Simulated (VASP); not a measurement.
# GaAs (space group F-43m): computed properties

All values below come from PBE GGA with D3 dispersion (Becke-Johnson damping), VASP's PBE PAW potentials (set 64) (plane waves; VASP).

| Quantity | Result |
|---|---|
| space group | F-43m (216) |
| cell | a = 5.675 Å, b = 5.675 Å, c = 5.675 Å, α = 90.00°, β = 90.00°, γ = 90.00° |
| volume per atom | 22.84 Å³/atom |
| band gap (over mesh and band path) | 0.44 eV |
| smallest direct gap (over mesh and band path) | 0.44 eV |
| Hill bulk modulus | 68.5 GPa |
| Hill shear modulus | 42.5 GPa |
| Poisson's ratio | 0.243 |
| band-edge character | direct, Γ to Γ |
| density | 5.26 g/cm³ |
| optical Γ-point spectrum (without LO–TO splitting) | 264 (×3) cm⁻¹ |
| C11 | 108 GPa |
| C12 | 48.8 GPa |
| C44 | 54.4 GPa |

```xyz
2
Lattice="0.0000 2.8374 2.8374 2.8374 0.0000 2.8374 2.8374 2.8374 0.0000" Properties=species:S:1:pos:R:3 pbc="T T T"
Ga     0.0000     0.0000     0.0000
As     1.4187     1.4187     1.4187
```

The structure comes from a measured GaAs entry (F-43m) of the Crystallography Open Database, whose conditions weren't checked. It was relaxed first. Symmetry was kept, so distortions that lower it aren't found.
